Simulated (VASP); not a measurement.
Level of theory: RPA correlation on PBE orbitals, VASP's PBE PAW potentials (set 64) (plane waves; VASP).

VASP ran on this input.

File KPOINTS:
```
Automatic mesh
0
Gamma
8 8 8
0 0 0
```

### POSCAR
```
Al
1
    0.0000000000     2.0250000000     2.0250000000
    2.0250000000     0.0000000000     2.0250000000
    2.0250000000     2.0250000000     0.0000000000
Al
1
Direct
  0.0000000000   0.0000000000   0.0000000000
```

INCAR:
```
ALGO = ACFDT
ENCUT = 350
ENCUTGW = 220
GGA = PE
ISMEAR = -1
LASPH = T
LCHARG = F
LREAL = F
LWAVE = F
NBANDS = 262
NOMEGA = 16
PREC = Normal
SIGMA = 0.1
SYSTEM = Al
```

POTCAR, in this order: Al_GW (PBE.64 set). Program: vasp_std. Read from the step before: WAVECAR. No WAVEDER was found, which VASP accepts for metals.

The run wrote:

**OUTCAR**
```
 ion  position               nearest neighbor table
   1  0.000  0.000  0.000-
  LATTYP: Found a face centered cubic cell.
 ALAT       =     4.0500000000
 Subroutine PRICEL returns:
 Original cell was already a primitive cell.
 Subroutine GETGRP returns: Found 48 space group operations
The static configuration has the point symmetry O_h .
The dynamic configuration has the point symmetry O_h .
 Subroutine INISYM returns: Found 48 space group operations
 Subroutine IBZKPT returns following result:
 Found     29 irreducible k-points:

 Following reciprocal coordinates:
            Coordinates               Weight
  0.000000  0.000000  0.000000      1.000000
  0.125000  0.000000  0.000000      8.000000
  0.250000  0.000000  0.000000      8.000000
  0.375000  0.000000  0.000000      8.000000
  0.500000  0.000000  0.000000      4.000000
  0.125000  0.125000  0.000000      6.000000
  0.250000  0.125000  0.000000     24.000000
  0.375000  0.125000  0.000000     24.000000
  0.500000  0.125000  0.000000     24.000000
 -0.375000  0.125000  0.000000     24.000000
...
```

**OSZICAR**
```
energies w=
    0.000    0.026    0.000    0.085    0.000    0.163    0.000    0.280
    0.000    0.468    0.000    0.783    0.000    1.319    0.000    2.254
    0.000    3.915    0.000    6.929    0.000   12.526    0.000   23.192
    0.000   44.159    0.000   87.140    0.000  182.646    0.000  461.014
NQ=   1    0.0000    0.0000    0.0000,
 performed       3558000 updates of chi_q(r,r)
NQ=   2    0.1250    0.0000    0.0000,
 performed       7116000 updates of chi_q(r,r)
NQ=   3    0.2500    0.0000    0.0000,
 performed      10674000 updates of chi_q(r,r)
NQ=   4    0.3750    0.0000    0.0000,
 performed      14233000 updates of chi_q(r,r)
NQ=   5    0.5000    0.0000    0.0000,
 performed      17792000 updates of chi_q(r,r)
NQ=   6    0.1250    0.1250    0.0000,
 performed      21350000 updates of chi_q(r,r)
NQ=   7    0.2500    0.1250    0.0000,
 performed      24906000 updates of chi_q(r,r)
NQ=   8    0.3750    0.1250    0.0000,
 performed      28462000 updates of chi_q(r,r)
NQ=   9    0.5000    0.1250    0.0000,
 performed      32021000 updates of chi_q(r,r)
NQ=  10   -0.3750    0.1250    0.0000,
 performed      35580000 updates of chi_q(r,r)
NQ=  11   -0.2500    0.1250    0.0000,
 performed      39138000 updates of chi_q(r,r)
NQ=  12   -0.1250    0.1250    0.0000,
 performed      42696000 updates of chi_q(r,r)
NQ=  13    0.2500    0.2500    0.0000,
 performed      46254000 updates of chi_q(r,r)
NQ=  14    0.3750    0.2500    0.0000,
 performed      49810000 updates of chi_q(r,r)
NQ=  15    0.5000    0.2500    0.0000,
 performed      53369000 updates of chi_q(r,r)
NQ=  16   -0.3750    0.2500    0.0000,
 performed      56928000 updates of chi_q(r,r)
NQ=  17   -0.2500    0.2500    0.0000,
 performed      60483000 updates of chi_q(r,r)
NQ=  18    0.3750    0.3750    0.0000,
 performed      64041000 updates of chi_q(r,r)
NQ=  19    0.5000    0.3750    0.0000,
 performed      67600000 updates of chi_q(r,r)
NQ=  20   -0.3750    0.3750    0.0000,
 performed      71159000 updates of chi_q(r,r)
NQ=  21    0.5000    0.5000    0.0000,
 performed      74715000 updates of chi_q(r,r)
NQ=  22    0.3750    0.2500    0.1250,
 performed      78273000 updates of chi_q(r,r)
NQ=  23    0.5000    0.2500    0.1250,
 performed      81832000 updates of chi_q(r,r)
NQ=  24   -0.3750    0.2500    0.1250,
 performed      85390000 updates of chi_q(r,r)
NQ=  25    0.5000    0.3750    0.1250,
 performed      88947000 updates of chi_q(r,r)
NQ=  26   -0.3750    0.3750    0.1250,
 performed      92505000 updates of chi_q(r,r)
NQ=  27   -0.2500    0.3750    0.1250,
 performed      96064000 updates of chi_q(r,r)
NQ=  28   -0.3750    0.5000    0.1250,
 performed      99624000 updates of chi_q(r,r)
NQ=  29   -0.2500    0.5000    0.2500,
 performed     103185000 updates of chi_q(r,r)
```

OUTCAR:
```


      cutoff energy     smooth cutoff   RPA   correlation   Hartree contr. to MP2
---------------------------------------------------------------------------------
            220.000           176.000       -4.8986788970      -12.5974713149
            209.524           167.619       -4.8937429933      -12.5921106212
            199.547           159.637       -4.8884582182      -12.5863880644
            190.044           152.035       -4.8828242321      -12.5803162339
            180.995           144.796       -4.8767827278      -12.5738462328
            172.376           137.901       -4.8703464279      -12.5670004585
            164.167           131.334       -4.8634325496      -12.5596986999
            156.350           125.080       -4.8560593405      -12.5519582811
  linear regression
  converged value                           -4.9622367793      -12.6652321634
```
(Selected blocks of OUTCAR.)

The mesh is coarse, so the correlation energy is not converged in k-points.

The compound is Al in the fcc structure. The cell was not relaxed at this level.
